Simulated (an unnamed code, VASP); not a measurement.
# Al2O3 (amorphous Al2O3 at 3.05 g/cm^3): VASP beside the unnamed code, part 2 of 3

Wanted: the spread between two codes on one cell, functional and k mesh. Of the first pair: The structure shown is the start of the unnamed-code relaxation below; VASP solves that cell, so the two are compared at the walk's first step.

VASP 6.6.1 and the unnamed code.

So far: The structure; the unnamed code: relaxation, PBE.

## 3. VASP: single point, PBE, start cell, pair 1

Level of this step: PBE; plane waves and PAW (Al, O) (VASP).

The same cell, functional, mesh and smearing now go to VASP, with its own data sets.

Lines of VASP's logs that name or quote its potential files are left out.

Contents of INCAR:

```
SYSTEM = Al2O3
PREC = Accurate
ENCUT = 520
EDIFF = 1E-06
NELM = 120
ISMEAR = -1
SIGMA = 0.025
LREAL = Auto
ALGO = Normal
GGA = PE
NBANDS = 280
LORBIT = 11
LWAVE = .FALSE.
LCHARG = .FALSE.
ISIF = 2
LASPH = .TRUE.
GGA_COMPAT = .FALSE.
EFERMI = MIDGAP
NCORE = 2
```

Contents of POSCAR:

```
Al2O3
1.0
    9.9973000000      0.0000000000      0.0000000000
    0.0000000000      9.9973000000      0.0000000000
    0.0000000000      0.0000000000      9.9973000000
Al O
36 54
Direct
    0.9387834715      0.4971942424      0.5196002921
    0.3754613746      0.6482150181      0.5628019565
    0.4785792164      0.4967441209      0.0737199044
    0.1672951697      0.1755774059      0.3507246957
    0.0207556040      0.9993498245      0.0997069209
    0.7425504886      0.3936362818      0.9104058096
    0.0816620488      0.9456153161      0.5377852020
    0.4824102508      0.0765406660      0.9115461175
    0.2431356466      0.7460014204      0.0756404229
    0.2670220960      0.5036459844      0.3122443060
    0.0840126834      0.3029317916      0.1235233513
    0.6445240215      0.1602632711      0.3972372541
    0.9312714433      0.7348984226      0.7058305743
    0.0264771488      0.3683094435      0.8025466876
    0.2901383374      0.3081932122      0.8808778370
    0.7276564672      0.8109789643      0.9129164875
    0.7574044992      0.7182039151      0.2286917468
    0.2365038560      0.3879147370      0.6073639883
    0.5482180189      0.2935092475      0.6760625369
    0.2675922499      0.8577115821      0.3206465746
    0.0268772569      0.7234353275      0.2913486641
    0.5289728227      0.8797675372      0.4503215868
    0.3210966961      0.0872635612      0.5515989317
    0.5466475949      0.9090554450      0.1721564823
    0.6070739100      0.9817550739      0.7038200314
    0.8106888860      0.3888649935      0.2785952207
    0.8087183540      0.9098756664      0.4881818091
    0.9546877657      0.6126054035      0.9896672101
    0.8745861383      0.0936452842      0.8597721385
    0.9086453342      0.2034349274      0.5470477029
    0.5674332070      0.5797265262      0.3625878987
    0.4528922809      0.7452412151      0.8633931161
    0.2068158403      0.6320106429      0.8197513329
    0.6650595661      0.5830574255      0.6776429636
    0.7242555490      0.1431186420      0.1027977554
    0.1965030558      0.9873165755      0.8424374581
    0.3799725926      0.3174957238      0.7121222730
    0.5036759925      0.9116861553      0.8425174797
    0.0314084803      0.1056985386      0.4649255299
    0.9045542296      0.6692506977      0.1442589499
    0.8512198294      0.0268972623      0.1045282226
    0.9342922589      0.3711802187      0.1639542677
    0.4464005281      0.5107278965      0.2578296140
    0.0920948656      0.6893561262      0.7076710712
    0.7235053464      0.5371750373      0.3049823452
    0.7795304732      0.2251807988      0.9539175577
    0.5747351785      0.1490102328      0.7749592390
    0.1106798836      0.2938493393      0.9489962290
    0.6456043132      0.4709671611      0.0280375701
    0.8339051544      0.6048933212      0.6228481690
    0.5816470447      0.0036709912      0.3302991808
    0.1990637472      0.0000900243      0.6594880618
    0.1154911826      0.8363158053      0.4109609595
    0.3791023576      0.7860822422      0.4581837096
    0.4702769748      0.0115231112      0.5791163614
    0.3766917068      0.8647934942      0.1776679704
    0.9340321887      0.8820881638      0.6080341692
    0.3910255769      0.3675792464      0.0007802107
    0.1274844208      0.6247486821      0.9804647255
    0.2865173597      0.5164694468      0.4949636402
    0.1923519350      0.3539755734      0.2621807888
    0.7095915897      0.2369939884      0.2506576776
    0.2007442009      0.4540926050      0.7900633171
    0.6577876027      0.4171626339      0.7473317796
    0.8475288328      0.8229922079      0.3460834425
    0.7732587799      0.0861732668      0.5020155442
    0.3640582957      0.6688005762      0.7313674692
    0.4076300601      0.6470346994      0.0020905645
    0.2468166405      0.2407450012      0.5099476859
    0.2786752423      0.0314784992      0.3821831895
    0.0030208156      0.5839376632      0.3931761576
    0.2544487011      0.8364158323      0.9088353856
    0.5489882268      0.5866784032      0.5398957719
    0.9239194583      0.2005541496      0.7266261891
    0.9059746131      0.4673161754      0.8844588039
    0.8817580747      0.7343582767      0.8770668080
    0.8620427515      0.3467536235      0.4510917948
    0.0453222370      0.3973472838      0.6189871265
    0.3144549028      0.1171616336      0.8870795115
    0.0341292149      0.0184449801      0.9127964550
    0.7575445370      0.9642503476      0.8216618487
    0.1050383604      0.8593120142      0.1503405920
    0.5678133096      0.0623768417      0.0618867094
    0.6670000900      0.8053274384      0.0780110630
    0.5702339632      0.2661518610      0.5076370620
    0.6271693357      0.6932471767      0.8110089724
    0.5930501235      0.7518930111      0.3178658238
    0.6611985236      0.8595220710      0.5714542927
    0.2192191892      0.6562571894      0.2413551659
    0.0935852680      0.1350664679      0.1872405549
```

Contents of KPOINTS:

```
Automatic mesh
0
Gamma
1 1 1
0 0 0
```

Potentials, in the order of the species: Al and O (PBE family, release 64).

Command:

```bash
> mpirun -np 8 vasp_gam
```

Numbers of over 12 decimals in the logs are rounded to 6 here.

Output:

```text
[banner, memory and clock lines left out]
running    8 mpi-ranks, on    1 nodes
[...]
LDA part: xc-table for (Slater+PW92), standard interpolation
 POSCAR, INCAR and KPOINTS ok, starting setup
[...]
entering main loop
       N       E                     dE             d eps       ncg     rms          rms(c)
DAV:   1     0.367876303220E+04    0.36788E+04   -0.25282E+05   560   0.152E+03
DAV:   2    -0.439555791117E+03   -0.41183E+04   -0.39768E+04   696   0.362E+02
DAV:   3    -0.752804977017E+03   -0.31325E+03   -0.31118E+03   664   0.106E+02
DAV:   4    -0.758263372942E+03   -0.54584E+01   -0.54414E+01   656   0.153E+01
[...]
DAV:  16    -0.661622475087E+03    0.22763E-05   -0.38882E-05   664   0.214E-02    0.932E-03
DAV:  17    -0.661622475619E+03   -0.53200E-06   -0.26893E-05   664   0.135E-02    0.614E-03
DAV:  18    -0.661622475174E+03    0.44491E-06   -0.36634E-06   520   0.512E-03
   1 F= -.66162248E+03 E0= -.66162248E+03  d E =0.000000E+00
```

Parts of OUTCAR (step 3):

```text
  FREE ENERGIE OF THE ION-ELECTRON SYSTEM (eV)
  ---------------------------------------------------
  free  energy   TOTEN  =      -661.6224751736 eV

  energy  without entropy=     -661.6224751736  energy(sigma->0) =     -661.62247517
```

The run ends at a pressure of 2.37 GPa, with forces up to 1.9 eV/Å.

## 4. Side by side

Known differences besides the potentials themselves: the cutoff is 420 eV in the unnamed code and 520 eV in VASP (PREC = Accurate, projectors in real space). Total energies have different zeros and are not compared.

Forces on 10 of the 90 atoms, those with the largest forces and the largest differences (eV/Å; atoms numbered as in POSCAR):

```
atom        unnamed x, y, z            VASP x, y, z
Al13   0.077, -0.472, 0.116    0.038, -0.453, 0.105
Al15  -0.094, 0.005, -0.279  -0.111, -0.021, -0.301
Al33   -0.335, 0.516, 0.207    -0.302, 0.508, 0.214
 O37  -1.157, 0.286, -0.050   -1.176, 0.291, -0.045
 O53  0.018, -0.957, -0.598   0.012, -0.967, -0.615
 O55   1.214, -0.808, 0.046    1.245, -0.818, 0.055
 O65  0.796, -0.731, -1.171   0.799, -0.737, -1.182
 O72   0.744, -1.059, 0.155    0.751, -1.079, 0.158
 O82   0.760, -1.508, 0.823    0.769, -1.530, 0.832
 O89  -0.768, 1.140, -0.170   -0.771, 1.155, -0.174
```

The forces differ by 11 meV/Å r.m.s., which is 2.5 % of the r.m.s. force of 0.435 eV/Å (both taken over all components).

## 5. The unnamed code: relaxation, PBE

This run makes the geometry at which the two programs are then compared.

The structure compared here is the end of the unnamed-code relaxation.

This is the run of step 2 again, met here at its other cell.

## 6. VASP: single point, PBE, relaxed atoms in a fixed cell, pair 2

The same cell, functional, mesh and smearing now go to VASP, with its own data sets.

INCAR is that of step 3.

Contents of POSCAR:

```
Al2O3
1.0
    9.9973000000      0.0000000000      0.0000000000
    0.0000000000      9.9973000000      0.0000000000
    0.0000000000      0.0000000000      9.9973000000
Al O
36 54
Direct
    0.9421000000      0.5009200000      0.5197600000
    0.3728600000      0.6473600000      0.5610400000
    0.4752800000      0.4929300000      0.0735300000
    0.1700300000      0.1775900000      0.3505900000
    0.0285600000      0.9991900000      0.0941800000
    0.7340800000      0.4000600000      0.9120300000
    0.0869200000      0.9520200000      0.5348500000
    0.4854500000      0.0787900000      0.9166100000
    0.2492500000      0.7438300000      0.0744200000
    0.2571100000      0.5048200000      0.3148100000
    0.0787000000      0.3031600000      0.1259100000
    0.6452600000      0.1621900000      0.4032800000
    0.9330500000      0.7360500000      0.7057800000
    0.0198800000      0.3575500000      0.8046000000
    0.2867700000      0.3036700000      0.8855200000
    0.7233200000      0.8127100000      0.9105300000
    0.7575800000      0.7207600000      0.2272500000
    0.2337300000      0.3812900000      0.6105600000
    0.5429100000      0.2915700000      0.6765300000
    0.2644400000      0.8562900000      0.3169300000
    0.0264500000      0.7257500000      0.2906800000
    0.5333900000      0.8790600000      0.4533400000
    0.3288300000      0.0885900000      0.5475800000
    0.5457500000      0.9078300000      0.1762300000
    0.6127000000      0.9834300000      0.7038100000
    0.8131900000      0.3928800000      0.2795100000
    0.8125100000      0.9152000000      0.4867600000
    0.9544600000      0.6095600000      0.9907500000
    0.8748900000      0.0898300000      0.8780600000
    0.9171200000      0.2154600000      0.5558600000
    0.5632400000      0.5834200000      0.3567700000
    0.4455600000      0.7456600000      0.8638000000
    0.1998000000      0.6280600000      0.8161800000
    0.6617400000      0.5852500000      0.6761700000
    0.7244600000      0.1486400000      0.1023300000
    0.2052700000      0.9828300000      0.8390800000
    0.3703100000      0.3088000000      0.7150100000
    0.5106200000      0.9126600000      0.8473200000
    0.0340600000      0.1121400000      0.4654200000
    0.9111600000      0.6725900000      0.1478900000
    0.8560000000      0.0331600000      0.0724900000
    0.9286800000      0.3833700000      0.1517500000
    0.4374400000      0.5062700000      0.2580100000
    0.0924500000      0.6791500000      0.6916800000
    0.7244300000      0.5466900000      0.2994700000
    0.7677300000      0.2302000000      0.9510000000
    0.5761000000      0.1488500000      0.7778100000
    0.1105300000      0.2885300000      0.9509200000
    0.6460100000      0.4797600000      0.0368500000
    0.8318700000      0.6081200000      0.6209700000
    0.5841300000      0.0056400000      0.3312800000
    0.2088200000      0.9996800000      0.6583800000
    0.1153900000      0.8312700000      0.4136800000
    0.3776000000      0.7872200000      0.4551400000
    0.4798000000      0.0073900000      0.5783900000
    0.3730300000      0.8655700000      0.1702900000
    0.9379000000      0.8888200000      0.6110300000
    0.3929300000      0.3556900000      0.0086700000
    0.1306300000      0.6221400000      0.9819400000
    0.2784900000      0.5143200000      0.4959400000
    0.1886200000      0.3484300000      0.2636100000
    0.7115800000      0.2405100000      0.2540900000
    0.1908900000      0.4448700000      0.7863700000
    0.6511000000      0.4193200000      0.7471400000
    0.8557400000      0.8253600000      0.3405400000
    0.7777700000      0.0938100000      0.5081100000
    0.3618800000      0.6545400000      0.7337300000
    0.4038400000      0.6469300000      0.0088100000
    0.2552400000      0.2430300000      0.5007600000
    0.2782000000      0.0306100000      0.3814900000
    0.0144400000      0.5738700000      0.3849800000
    0.2644900000      0.8244700000      0.8992200000
    0.5450600000      0.5877500000      0.5369800000
    0.9266000000      0.2039300000      0.7414200000
    0.9009300000      0.4689500000      0.8831900000
    0.8824900000      0.7359100000      0.8790100000
    0.8518700000      0.3552900000      0.4543600000
    0.0404500000      0.3776500000      0.6125800000
    0.3137700000      0.1142300000      0.8962700000
    0.0450300000      0.0119100000      0.9114500000
    0.7607100000      0.9632600000      0.8156500000
    0.1119700000      0.8578100000      0.1551300000
    0.5672900000      0.0642600000      0.0727200000
    0.6728800000      0.8089100000      0.0832200000
    0.5582500000      0.2707900000      0.5049900000
    0.6212300000      0.6940700000      0.8126100000
    0.5903100000      0.7583700000      0.3140300000
    0.6676700000      0.8553700000      0.5734900000
    0.2157900000      0.6625500000      0.2425400000
    0.0908200000      0.1351600000      0.1895200000
```

KPOINTS is that of step 3.

Command:

```bash
> mpirun -np 8 vasp_gam
```

Output:

```text
[... set-up lines as in an earlier step ...]
 entering main loop
       N       E                     dE             d eps       ncg     rms          rms(c)
DAV:   1     0.364988333732E+04    0.36499E+04   -0.25271E+05   568   0.152E+03
DAV:   2    -0.435767719408E+03   -0.40857E+04   -0.39350E+04   688   0.360E+02
DAV:   3    -0.751938172750E+03   -0.31617E+03   -0.31402E+03   656   0.106E+02
DAV:   4    -0.757542497961E+03   -0.56043E+01   -0.55823E+01   672   0.155E+01
[...]
DAV:  16    -0.663297204334E+03    0.42768E-05   -0.22248E-05   664   0.183E-02    0.818E-03
DAV:  17    -0.663297204979E+03   -0.64441E-06   -0.25424E-05   648   0.132E-02    0.609E-03
DAV:  18    -0.663297204523E+03    0.45550E-06   -0.41615E-06   600   0.537E-03
   1 F= -.66329720E+03 E0= -.66329720E+03  d E =0.000000E+00
```

OUTCAR, selected parts (step 6):

```text
  FREE ENERGIE OF THE ION-ELECTRON SYSTEM (eV)
  ---------------------------------------------------
  free  energy   TOTEN  =      -663.2972045232 eV

  energy  without entropy=     -663.2972045232  energy(sigma->0) =     -663.29720452
```

The run ends at a pressure of -0.23 GPa, with forces up to 0.047 eV/Å.

## 7. Side by side

Compared:

| quantity | unnamed code | VASP | difference |
| --- | --- | --- | --- |
| gap on the k mesh (eV) | 3.518 | 3.505 | +0.013 |

The largest component of a force difference here is 35 meV/Å. A gap on the mesh is an upper bound, since the band edges may lie between its points.

## 8. The unnamed code: single point, PBE, pair 3

With cell and atoms fixed, the geometry can't cause a difference; cores, projectors, grids and the points listed under the comparison can.

The cell is taken from a series of runs on this material, whose earlier steps may have relaxed, scaled, displaced or heated it; both programs get it as it stands.

Contents of input.yaml:

```yaml
crystal:
  lattice:
    - [9.9973, 0.0, 0.0]
    - [0.0, 9.9973, 0.0]
    - [0.0, 0.0, 9.9973]
  atoms:
    - { symbol: Al, position: [0.9421, 0.50092, 0.51976] }
    - { symbol: Al, position: [0.37286, 0.64736, 0.56104] }
    - { symbol: Al, position: [0.47528, 0.49293, 0.07353] }
    - { symbol: Al, position: [0.17003, 0.17759, 0.35059] }
    - { symbol: Al, position: [0.02856, 0.99919, 0.09418] }
    - { symbol: Al, position: [0.73408, 0.40006, 0.91203] }
    - { symbol: Al, position: [0.08692, 0.95202, 0.53485] }
    - { symbol: Al, position: [0.48545, 0.07879, 0.91661] }
    - { symbol: Al, position: [0.24925, 0.74383, 0.07442] }
    - { symbol: Al, position: [0.25711, 0.50482, 0.31481] }
    - { symbol: Al, position: [0.0787, 0.30316, 0.12591] }
    - { symbol: Al, position: [0.64526, 0.16219, 0.40328] }
    - { symbol: Al, position: [0.93305, 0.73605, 0.70578] }
    - { symbol: Al, position: [0.01988, 0.35755, 0.8046] }
    - { symbol: Al, position: [0.28677, 0.30367, 0.88552] }
    - { symbol: Al, position: [0.72332, 0.81271, 0.91053] }
    - { symbol: Al, position: [0.75758, 0.72076, 0.22725] }
    - { symbol: Al, position: [0.23373, 0.38129, 0.61056] }
    - { symbol: Al, position: [0.54291, 0.29157, 0.67653] }
    - { symbol: Al, position: [0.26444, 0.85629, 0.31693] }
    - { symbol: Al, position: [0.02645, 0.72575, 0.29068] }
    - { symbol: Al, position: [0.53339, 0.87906, 0.45334] }
    - { symbol: Al, position: [0.32883, 0.08859, 0.54758] }
    - { symbol: Al, position: [0.54575, 0.90783, 0.17623] }
    - { symbol: Al, position: [0.6127, 0.98343, 0.70381] }
    - { symbol: Al, position: [0.81319, 0.39288, 0.27951] }
    - { symbol: Al, position: [0.81251, 0.9152, 0.48676] }
    - { symbol: Al, position: [0.95446, 0.60956, 0.99075] }
    - { symbol: Al, position: [0.87489, 0.08983, 0.87806] }
    - { symbol: Al, position: [0.91712, 0.21546, 0.55586] }
    - { symbol: Al, position: [0.56324, 0.58342, 0.35677] }
    - { symbol: Al, position: [0.44556, 0.74566, 0.8638] }
    - { symbol: Al, position: [0.1998, 0.62806, 0.81618] }
    - { symbol: Al, position: [0.66174, 0.58525, 0.67617] }
    - { symbol: Al, position: [0.72446, 0.14864, 0.10233] }
    - { symbol: Al, position: [0.20527, 0.98283, 0.83908] }
    - { symbol: O, position: [0.37031, 0.3088, 0.71501] }
    - { symbol: O, position: [0.51062, 0.91266, 0.84732] }
    - { symbol: O, position: [0.03406, 0.11214, 0.46542] }
    - { symbol: O, position: [0.91116, 0.67259, 0.14789] }
    - { symbol: O, position: [0.856, 0.03316, 0.07249] }
    - { symbol: O, position: [0.92868, 0.38337, 0.15175] }
    - { symbol: O, position: [0.43744, 0.50627, 0.25801] }
    - { symbol: O, position: [0.09245, 0.67915, 0.69168] }
    - { symbol: O, position: [0.72443, 0.54669, 0.29947] }
    - { symbol: O, position: [0.76773, 0.2302, 0.951] }
    - { symbol: O, position: [0.5761, 0.14885, 0.77781] }
    - { symbol: O, position: [0.11053, 0.28853, 0.95092] }
    - { symbol: O, position: [0.64601, 0.47976, 0.03685] }
    - { symbol: O, position: [0.83187, 0.60812, 0.62097] }
    - { symbol: O, position: [0.58413, 0.00564, 0.33128] }
    - { symbol: O, position: [0.20882, 0.99968, 0.65838] }
    - { symbol: O, position: [0.11539, 0.83127, 0.41368] }
    - { symbol: O, position: [0.3776, 0.78722, 0.45514] }
    - { symbol: O, position: [0.4798, 0.00739, 0.57839] }
    - { symbol: O, position: [0.37303, 0.86557, 0.17029] }
    - { symbol: O, position: [0.9379, 0.88882, 0.61103] }
    - { symbol: O, position: [0.39293, 0.35569, 0.00867] }
    - { symbol: O, position: [0.13063, 0.62214, 0.98194] }
    - { symbol: O, position: [0.27849, 0.51432, 0.49594] }
    - { symbol: O, position: [0.18862, 0.34843, 0.26361] }
    - { symbol: O, position: [0.71158, 0.24051, 0.25409] }
    - { symbol: O, position: [0.19089, 0.44487, 0.78637] }
    - { symbol: O, position: [0.6511, 0.41932, 0.74714] }
    - { symbol: O, position: [0.85574, 0.82536, 0.34054] }
    - { symbol: O, position: [0.77777, 0.09381, 0.50811] }
    - { symbol: O, position: [0.36188, 0.65454, 0.73373] }
    - { symbol: O, position: [0.40384, 0.64693, 0.00881] }
    - { symbol: O, position: [0.25524, 0.24303, 0.50076] }
    - { symbol: O, position: [0.2782, 0.03061, 0.38149] }
    - { symbol: O, position: [0.01444, 0.57387, 0.38498] }
    - { symbol: O, position: [0.26449, 0.82447, 0.89922] }
    - { symbol: O, position: [0.54506, 0.58775, 0.53698] }
    - { symbol: O, position: [0.9266, 0.20393, 0.74142] }
    - { symbol: O, position: [0.90093, 0.46895, 0.88319] }
    - { symbol: O, position: [0.88249, 0.73591, 0.87901] }
    - { symbol: O, position: [0.85187, 0.35529, 0.45436] }
    - { symbol: O, position: [0.04045, 0.37765, 0.61258] }
    - { symbol: O, position: [0.31377, 0.11423, 0.89627] }
    - { symbol: O, position: [0.04503, 0.01191, 0.91145] }
    - { symbol: O, position: [0.76071, 0.96326, 0.81565] }
    - { symbol: O, position: [0.11197, 0.85781, 0.15513] }
    - { symbol: O, position: [0.56729, 0.06426, 0.07272] }
    - { symbol: O, position: [0.67288, 0.80891, 0.08322] }
    - { symbol: O, position: [0.55825, 0.27079, 0.50499] }
    - { symbol: O, position: [0.62123, 0.69407, 0.81261] }
    - { symbol: O, position: [0.59031, 0.75837, 0.31403] }
    - { symbol: O, position: [0.66767, 0.85537, 0.57349] }
    - { symbol: O, position: [0.21579, 0.66255, 0.24254] }
    - { symbol: O, position: [0.09082, 0.13516, 0.18952] }
kpoints:
  mp_grid: { grid: [1, 1, 1] }
hamiltonian:
  xc: pbe
scf:
  occupations: { method: fermi_dirac, width: 0.025 }
output:
  forces: true
  stress: true
  populations: true
  dos:
    method: { smearing: { sigma: 0.08 } }
    de: 0.05
    projected: { site_lists: { Al: [Al], O: [O] } }
  eigenvalues: true
  write_density: true
  write_potential: true
  volumetric_format: npy
```

Command:

```bash
> dft run input.yaml --threads 4 --pin off --max-ram 8192MiB --backend cpu --events-out ev --progress --plain --runs-dir out
```

Output:

```text
[...]
Crystal: 90 atoms, lattice volume = 999.190 Å³
Basis set: ecut = 420 eV, 19549 PW (Γ), exchange–correlation on 144×144×144 points (8 copies of the dense FFT grid, shifted against one another)
Bands: 306, of which v1, the nominal top of the filled ones, is band 216 counted from 1 (215 counted from 0)
Symmetry: 1 space group operations
[...]
k-points: 1
[...]
--- Löwdin populations: 90 sites ---
  site symbol       q [e]
     0     Al      1.6511
     1     Al      1.6147
     2     Al      1.6525
     3     Al      1.6315
     4     Al      1.6163
     5     Al      1.6459
     6     Al      1.6410
     7     Al      1.6092
[...]
86      O      6.8133
    87      O      6.8222
    88      O      6.8071
    89      O      6.8510
  spilling = 0.008301 (of n_electrons = 432.000000)
[key lines of the parts left out:]
SCF converged after 9 iterations
Free energy (F): -50116.500286 eV
Fermi energy:    6.935422 eV
P = ⅓ Tr σ = -0.1395 GPa (-1.395 kbar)
```

Elapsed: 15 s, on 4 threads of Arm Neoverse V1, shared host; peak memory 1.2 GiB.

(Part 2 of 3 ends here.)

[Lines on the potential files, build, host, timing and source positions are cut from VASP's logs without a mark.]

[Logs are printed without paths, hosts, clocks, repeated set-up lines and the standing remarks that a program may print on its own settings, such as how far it seeks lower states.]

[Hosts, paths, dates, database ids (printed as entryN), source tags and the programs' standing remarks are cut or masked in the printed files.]

[VASP runs that did not converge can be left out without a line of their own.]
